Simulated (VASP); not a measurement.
# CsHO3 (Pm-3m) in VASP: a series of runs

Runs on CsHO3. Level: PBE. Tasks: single point.

All numbers are computed with VASP 6.6.1; they aren't measurements. Logs are shortened: lines on timing, memory, paths and dates and some standing lists are left out, and cuts for length are marked.

## Step 1: The crystal as given

The structure is cubic, space group Pm-3m (No. 221). Conventional cell: a = 4.064 Å, b = 4.064 Å, c = 4.064 Å, α = 90.00°, β = 90.00°, γ = 90.00°. Cs (site symmetry m-3m) is surrounded by 12 O at 2.87 Å. Around H (site symmetry m-3m) lie 6 O at 2.03 Å. O (site symmetry 4/mmm) is surrounded by 2 H at 2.03 Å.

The cell was built by a generator and needn't be a form met in nature.

## Step 2: Single point, PBE

INCAR reads:

```
SYSTEM = CsHO3
  PREC = Accurate
  ENCUT = 520
  EDIFF = 1E-6
  ISMEAR = 0
  SIGMA = 0.0601
  LREAL = .False.
  LASPH = .True.
  NELM = 100
  ALGO = Normal
  ISIF = 2
  LWAVE = .False.
  LCHARG = .False.
  GGA = PE
  NBANDS = 22
```

KPOINTS reads:

```
regular mesh
0
Gamma
  5 5 5
  0 0 0
```

POSCAR reads:

```
CsHO3
1.0
    4.0640730000      0.0000000000      0.0000000000
    0.0000000000      4.0640730000      0.0000000000
    0.0000000000      0.0000000000      4.0640730000
Cs H O
1 1 3
Direct
    0.0000000000      0.0000000000      0.0000000000
    0.5000000000      0.5000000000      0.5000000000
    0.5000000000      0.5000000000      0.0000000000
    0.0000000000      0.5000000000      0.5000000000
    0.5000000000      0.0000000000      0.5000000000
```

Potentials or basis: VASP PAW PBE potentials, release 64 (Cs_sv, H, O).

On the command line:

```
$ cat potpaw_PBE.64/Cs_sv/POTCAR potpaw_PBE.64/H/POTCAR potpaw_PBE.64/O/POTCAR > POTCAR
$ mpirun -np 1 vasp_std > vasp.out
```

OUTCAR:

```text
SYSTEM = CsHO3
   PREC = Accurate
   ENCUT = 520
   EDIFF = 1E-6
   ISMEAR = 0
   LREAL = .False.
   LASPH = .True.
   NELM = 100
   ISIF = 2
   GGA = PE

 ion  position               nearest neighbor table
   1  0.000  0.000  0.000-
   2  0.500  0.500  0.500-
   3  0.500  0.500  0.000-
   4  0.000  0.500  0.500-
   5  0.500  0.000  0.500-

  LATTYP: Found a simple cubic cell.
 ALAT       =     4.0640730000

  Lattice vectors:

 A1 = (   4.0640730000,   0.0000000000,   0.0000000000)
 A2 = (   0.0000000000,   4.0640730000,   0.0000000000)
 A3 = (   0.0000000000,   0.0000000000,   4.0640730000)

Analysis of symmetry for initial positions (statically):
=====================================================================
 Subroutine PRICEL returns:
 Original cell was already a primitive cell.

 Routine SETGRP: Setting up the symmetry group for a
 simple cubic supercell.

 Subroutine GETGRP returns: Found 48 space group operations
 (whereof 48 operations were pure point group operations)
 out of a pool of 48 trial point group operations.

The static configuration has the point symmetry O_h .

Analysis of symmetry for dynamics (positions and initial velocities):
=====================================================================
 Subroutine PRICEL returns:
 Original cell was already a primitive cell.

 Routine SETGRP: Setting up the symmetry group for a
 simple cubic supercell.

 Subroutine GETGRP returns: Found 48 space group operations
 (whereof 48 operations were pure point group operations)
 out of a pool of 48 trial point group operations.

The dynamic configuration has the point symmetry O_h .

 Subroutine INISYM returns: Found 48 space group operations
 (whereof 48 operations are pure point group operations),
 and found     1 'primitive' translations

----------------------------------------------------------------------------------------

                                     Primitive cell

  volume of cell :      67.1250

  direct lattice vectors                    reciprocal lattice vectors
     4.064073000  0.000000000  0.000000000     0.246058572  0.000000000  0.000000000
     0.000000000  4.064073000  0.000000000     0.000000000  0.246058572  0.000000000
     0.000000000  0.000000000  4.064073000     0.000000000  0.000000000  0.246058572

  length of vectors
     4.064073000  4.064073000  4.064073000     0.246058572  0.246058572  0.246058572

  position of ions in fractional coordinates (direct lattice)
     0.000000000  0.000000000  0.000000000
     0.500000000  0.500000000  0.500000000
     0.500000000  0.500000000  0.000000000
     0.000000000  0.500000000  0.500000000
     0.500000000  0.000000000  0.500000000

  ion indices of the primitive-cell ions
   primitive index   ion index
                 1           1
                 2           2
                 3           3
                 4           4
                 5           5

----------------------------------------------------------------------------------------

 KPOINTS: regular mesh

Automatic generation of k-mesh.
 Grid dimensions read from file:
 generate k-points for:    5    5    5

 Generating k-lattice:

  Cartesian coordinates                     Fractional coordinates (reciprocal lattice)
     0.049211714  0.000000000  0.000000000     0.200000000  0.000000000  0.000000000
     0.000000000  0.049211714  0.000000000     0.000000000  0.200000000  0.000000000
     0.000000000  0.000000000  0.049211714     0.000000000  0.000000000  0.200000000

  Length of vectors
     0.049211714  0.049211714  0.049211714

  Shift w.r.t. Gamma in fractional coordinates (k-lattice)
     0.000000000  0.000000000  0.000000000

 Subroutine IBZKPT returns following result:
 ===========================================

 Found     10 irreducible k-points:

 Following reciprocal coordinates:
            Coordinates               Weight
  0.000000  0.000000  0.000000      1.000000
  0.200000  0.000000  0.000000      6.000000
  0.400000  0.000000  0.000000      6.000000
  0.200000  0.200000  0.000000     12.000000
  0.400000  0.200000  0.000000     24.000000
  0.400000  0.400000  0.000000     12.000000
  0.200000  0.200000  0.200000      8.000000
  0.400000  0.200000  0.200000     24.000000
  0.400000  0.400000  0.200000     24.000000
  0.400000  0.400000  0.400000      8.000000
   k-points           NKPTS =     10   k-points in BZ     NKDIM =     10   number of bands    NBANDS=     22
   number of dos      NEDOS =    301   number of ions     NIONS =      5
   total plane-waves  NPLWV =  27000
   dimension x,y,z NGX =    30 NGY =   30 NGZ =   30
   dimension x,y,z NGXF=    60 NGYF=   60 NGZF=   60
   ions per type =               1   1   3
   NGX,Y,Z   is equivalent  to a cutoff of  12.27, 12.27, 12.27 a.u.
   NGXF,Y,Z  is equivalent  to a cutoff of  24.54, 24.54, 24.54 a.u.
 SYSTEM =  CsHO3
   PREC   = accura    normal or accurate (medium, high low for compatibility)
   ISTART =      0    job   : 0-new  1-cont  2-samecut
   ICHARG =      2    charge: 1-file 2-atom 10-const
   ISPIN  =      1    spin polarized calculation?
   LNONCOLLINEAR =      F non collinear calculations
   LSORBIT =      F    spin-orbit coupling
   LASPH  =      T    aspherical Exc in radial PAW
   ENCUT  =  520.0 eV  38.22 Ry    6.18 a.u.   7.56  7.56  7.56*2*pi/ulx,y,z
   NELM   =    100;   NELMIN=  2; NELMDL= -5     # of ELM steps
   EDIFF  = 0.1E-05   stopping-criterion for ELM
   LREAL  =      F    real-space projection
   EDIFFG = 0.1E-04   stopping-criterion for IOM
   NSW    =      0    number of steps for IOM
   IBRION =     -1    ionic relax: 0-MD 1-quasi-New 2-CG
   NFREE  =      0    steps in history (QN), initial steepest desc. (CG)
   ISIF   =      2    stress and relaxation
   ISYM   =      2    0-nonsym 1-usesym 2-fastsym
   POTIM  = 0.5000    time-step for ionic-motion
   TEBEG  =    0.0;   TEEND  =   0.0 temperature during run
   PSTRESS=    0.0 pullay stress
   NELECT =      28.0000    total number of electrons
   NUPDOWN=      -1.0000    fix difference up-down
   EMIN   =  10.00;   EMAX   =-10.00  energy-range for DOS
   EFERMI =   0.00;   METHOD = LEGACY
   ISMEAR =     0;   SIGMA  =   0.06  broadening in eV -4-tet -1-fermi 0-gaus
   EFERMI_NEDOS =   21; number of points for ismear=-14 and -15
   IALGO  =     38    algorithm
   IMIX   =      4    mixing-type and parameters
     AMIX     =   0.40;   BMIX     =  1.00
     AMIX_MAG =   1.60;   BMIX_MAG =  1.00
  volume/ion in A,a.u.               =      13.43        90.60
  Fermi-wavevector in a.u.,A,eV,Ry     =   1.223205  2.311523 20.357460  1.496231
  Thomas-Fermi vector in A             =   2.358325
   LORBIT       =      0    0 simple, 1 ext, 2 COOP (PROOUT), +10 PAW based schemes
   GGA     = PE    functional components
   LHFCALC =     F    Hartree Fock is set to
   AEXX    =    0.0000 exact exchange contribution
   IVDW    =     0    specifies the selected vdW correction
   LEPSILON=     F    determine dielectric tensor
   LRPA    =     F    only Hartree local field effects (RPA)
 non-spin polarized calculation
 Gauss-broadening in eV      SIGMA  =   0.06
  energy-cutoff  :      520.00
  volume of cell :       67.13
 maximum number of plane-waves:      1839
 NGX is ok and might be reduce to    30
   NGX = 15   NGY = 15   NGZ = 15

 number of electron      27.9999985 magnetization

 Free energy of the ion-electron system (eV)
  ---------------------------------------------------
  ext. energy  EPLUGINS =         0.00000000
  ---------------------------------------------------
  free energy    TOTEN  =       -14.00522994 eV

  energy without entropy =      -13.98781673  energy(sigma->0) =      -13.99652334

 E-fermi :  -0.3600     XC(G=0): -10.1116

 val. band max:       -0.4016797569   @ k =   0.4000   0.4000   0.2000
 cond. band min:      -0.3385297515   @ k =   0.4000   0.4000   0.0000
 fundamental gap:      0.0631500055
 Fermi energy:        -0.3600351438

 k-point     1 :       0.0000    0.0000    0.0000
  band No.  band energies     occupation
      1     -18.9442      2.00000
      2     -16.0505      2.00000
      3     -15.6619      2.00000
      4     -15.6619      2.00000
      5      -5.5774      2.00000
      6      -5.5774      2.00000
[... 14 lines left out ...]
     21      10.8301      0.00000
     22      10.8301      0.00000

 k-point     2 :       0.2000    0.0000    0.0000
  band No.  band energies     occupation
      1     -18.8146      2.00000
      2     -16.1754      2.00000
      3     -15.7383      2.00000
      4     -15.6538      2.00000
      5      -5.4270      2.00000
      6      -5.4270      2.00000
[... 14 lines left out ...]
     21      11.0285      0.00000
     22      11.2520      0.00000

 k-point     3 :       0.4000    0.0000    0.0000
  band No.  band energies     occupation
      1     -18.5554      2.00000
      2     -16.5132      2.00000
      3     -15.7705      2.00000
      4     -15.6406      2.00000
      5      -5.1305      2.00000
      6      -5.1305      2.00000
[... 14 lines left out ...]
     21      11.9152      0.00000
     22      11.9152      0.00000
[... 126 lines left out ...]
 k-point     9 :       0.4000    0.4000    0.2000
  band No.  band energies     occupation
      1     -18.2453      2.00000
      2     -16.2205      2.00000
      3     -16.0252      2.00000
      4     -15.9083      2.00000
      5      -5.9304      2.00000
      6      -5.8912      2.00000
[... 14 lines left out ...]
     21      11.0918      0.00000
     22      12.6531      0.00000

 k-point    10 :       0.4000    0.4000    0.4000
  band No.  band energies     occupation
      1     -18.1625      2.00000
      2     -16.1170      2.00000
      3     -15.9888      2.00000
      4     -15.9888      2.00000
      5      -6.2947      2.00000
      6      -6.2947      2.00000
[... 14 lines left out ...]
     21      12.6195      0.00000
     22      12.6195      0.00000

------------------------ aborting loop because EDIFF is reached ----------------------------------------

  FORCE on cell =-STRESS in cart. coord.  units (eV):
  Direction    XX          YY          ZZ          XY          YZ          ZX
  --------------------------------------------------------------------------------------
  -------------------------------------------------------------------------------------
  Total       -2.0327925     -2.0327925     -2.0327925     -0.0000000     -0.0000000      0.0000000
  in kB      -48.5198146    -48.5198146    -48.5198146     -0.0000000     -0.0000000      0.0000000
  external PRESSURE =     -48.5198146 kB  Pullay stress =       0.0000000 kB

 VOLUME and BASIS-vectors are now :
 -----------------------------------------------------------------------------
  energy-cutoff  :      520.00
  volume of cell :       67.13
      direct lattice vectors                 reciprocal lattice vectors
     4.064073000  0.000000000  0.000000000     0.246058572  0.000000000  0.000000000
     0.000000000  4.064073000  0.000000000     0.000000000  0.246058572  0.000000000
     0.000000000  0.000000000  4.064073000     0.000000000  0.000000000  0.246058572

 POSITION                                       TOTAL-FORCE (eV/Angst)
 -----------------------------------------------------------------------------------
      0.00000      0.00000      0.00000         0.000000      0.000000      0.000000
      2.03204      2.03204      2.03204         0.000000      0.000000      0.000000
      2.03204      2.03204      0.00000         0.000000      0.000000      0.000000
      0.00000      2.03204      2.03204         0.000000      0.000000      0.000000
      2.03204      0.00000      2.03204         0.000000      0.000000      0.000000
 -----------------------------------------------------------------------------------
    total drift:                                0.000000      0.000000     -0.000000

  FREE ENERGIE OF THE ION-ELECTRON SYSTEM (eV)
  ---------------------------------------------------
  free  energy   TOTEN  =       -14.0052299428 eV

  energy  without entropy=      -13.9878167328  energy(sigma->0) =      -13.99652334
```

It took 19 s on 1 thread of Intel Xeon Platinum 8175M at 2.50GHz (Skylake/Cascade Lake), shared host; peak memory 0.16 GiB.

What came out:

- Free energy: -14.0052 eV
- Pressure: -4.9 GPa
- Band gap on the k mesh: none (metal or under the smearing width)

Spin-orbit coupling is left out, which matters for the levels of Cs.

[end of part 1 of 2]
